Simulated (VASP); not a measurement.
# Hf2Pd2Se2Br2O3 (P1) in VASP: further runs, part 2 of 2

VASP 6.6.1. The steps go on from the part before.

## 3. Single point, PBE

This run uses another cell than the first one, of 18.08 Å³/atom.

INCAR

```
SYSTEM = Hf2Pd2Se2Br2O3
ALGO     = Normal         ! electronic algorithm
EDIFF    = 1E-6           ! SCF threshold, eV
ENCUT    = 520            ! plane-wave cutoff, eV
GGA      = PE             ! functional
ISIF     = 2              ! what is computed and relaxed
ISMEAR   = -1             ! smearing method
LASPH    = .True.         ! aspherical terms in the spheres
LCHARG   = .False.        ! write CHGCAR
LREAL    = .False.        ! projectors in reciprocal space
LWAVE    = .False.        ! write WAVECAR
NBANDS   = 53             ! bands
NELM     = 80             ! most SCF steps
PREC     = Accurate       ! precision mode
SIGMA    = 0.05           ! smearing width, eV
```

KPOINTS

```
k-points
0
Gamma
  4 4 3
  0 0 0
```

POSCAR

```
Hf2Pd2Se2Br2O3
1.0
    5.6355268934      0.0257180074      0.0216204990
   -0.4946891731      5.6205472341     -0.0819790357
   -1.4272906277     -1.0236550654      6.2856770234
Hf Pd Se Br O
2 2 2 2 3
Direct
    0.7435998463      0.3949769140      0.3449301547
    0.2902193263      0.4584801732      0.5969732313
    0.9172753967      0.1333286175      0.8567775702
    0.2491559961      0.8986816778      0.3541180916
    0.6230222154      0.4020274345      0.9332547114
    0.6327365783      0.7962505481      0.5377848027
    0.8363425042      0.9668526695      0.1518937208
    0.2449250718      0.8401340897      0.8815607987
    0.9618271843      0.2971122758      0.6007374562
    0.4262393426      0.2389527688      0.3919404471
    0.0746665380      0.5732028313      0.3500490152
```

Potentials or basis: VASP PAW PBE potentials, release 64 (Hf_pv, Pd, Se, Br, O).

Started as:

```console
> cat potpaw_PBE.64/Hf_pv/POTCAR potpaw_PBE.64/Pd/POTCAR potpaw_PBE.64/Se/POTCAR potpaw_PBE.64/Br/POTCAR potpaw_PBE.64/O/POTCAR > POTCAR
> mpirun -np 1 vasp_std > vasp.out
```

OUTCAR:

```text
SYSTEM = Hf2Pd2Se2Br2O3
   EDIFF = 1E-6
   ENCUT = 520
   GGA = PE
   ISIF = 2
   ISMEAR = -1
   LASPH = .True.
   LREAL = .False.
   NELM = 80
   PREC = Accurate

 ion  position               nearest neighbor table
   1  0.744  0.395  0.345-   9 2.03  10 2.03  11 2.04   6 2.61   5 2.63   7 2.70   2 3.13   2 3.34

   2  0.290  0.458  0.597-   9 2.00  10 2.00  11 2.02   5 2.64   8 2.69   6 2.73   1 3.13   4 3.14
                             4 3.28   1 3.34   3 3.53
[... 1577 lines left out ...]
  external PRESSURE =      93.8017472 kB  Pullay stress =       0.0000000 kB

 VOLUME and BASIS-vectors are now :
 -----------------------------------------------------------------------------
  energy-cutoff  :      520.00
  volume of cell :      198.89
      direct lattice vectors                 reciprocal lattice vectors
     5.635526893  0.025718007  0.021620499     0.177207158  0.016222220  0.042880357
    -0.494689173  5.620547234 -0.081979036    -0.000924056  0.178257651  0.028820356
    -1.427290628 -1.023655065  6.285677023    -0.000621581  0.002269073  0.159320240

 POSITION                                       TOTAL-FORCE (eV/Angst)
 -----------------------------------------------------------------------------------
      3.50287      1.88602      2.15182         0.074751     -0.053037      0.103849
      0.55668      1.97328      3.72107        -0.081793     -0.018125     -0.139713
      3.88050     -0.10407      5.39433         0.010216      0.002142     -0.020939
      0.45413      4.69500      2.15759        -0.000404      0.006010     -0.001132
      1.98015      1.32031      5.84665        -0.025574      0.010773      0.002572
      2.40433      3.94113      3.32875         0.002214     -0.037542      0.004631
      4.01814      5.30026      0.89358        -0.021440      0.022068      0.023903
     -0.29357      3.82590      5.47763         0.015153     -0.030433     -0.024895
      4.41600      1.07972      3.77248         0.047510      0.104985     -0.094547
      1.72446      0.95280      2.45324         0.056321      0.122294      0.051629
     -0.36239      2.86530      2.15492        -0.076954     -0.129136      0.094644
 -----------------------------------------------------------------------------------
    total drift:                                0.000459     -0.000131     -0.000122

  FREE ENERGIE OF THE ION-ELECTRON SYSTEM (eV)
  ---------------------------------------------------
  free  energy   TOTEN  =       -70.5579908604 eV

  energy  without entropy=      -70.5513922927  energy(sigma->0) =      -70.55469158
```

stdout:

```text
POSCAR found type information on POSCAR HfPdSeBrO
 POSCAR found :  5 types and      11 ions
 scaLAPACK will be used
 LDA part: xc-table for (Slater+PW92), standard interpolation
 POSCAR, INCAR and KPOINTS ok, starting setup
 FFT: planning ... GRIDC
 FFT: planning ... GRID_SOFT
 FFT: planning ... GRID
 WAVECAR not read
 entering main loop
```

Run time: 5.7 min. Hardware: 1 thread of Intel Xeon Platinum 8259CL at 2.50GHz (Skylake/Cascade Lake), shared host; peak memory 0.47 GiB.

What came out:

```
Free energy            : -70.5580 eV
Pressure               : 9.4 GPa
Largest force          : 0.178 eV/Å
Band gap on the k mesh : 0.16 eV (least direct gap 0.44 eV)
```

Forces on the atoms (eV/Å):
```
Hf   0.075 -0.053  0.104
Hf  -0.082 -0.018 -0.140
Pd   0.010  0.002 -0.021
Pd   0.000  0.006 -0.001
Se  -0.026  0.011  0.003
Se   0.002 -0.038  0.005
Br  -0.021  0.022  0.024
Br   0.015 -0.030 -0.025
O    0.048  0.105 -0.095
O    0.056  0.122  0.052
O   -0.077 -0.129  0.095
```

Stress tensor (GPa, compression positive):
```
 9.22 -0.11 -0.03
-0.11  9.47  0.02
-0.03  0.02  9.45
```

Caveat: the cell stands under pressure; semilocal functionals underestimate gaps, and a narrow one can read as zero; spin-orbit coupling is left out, which moves the levels of the heavy elements.
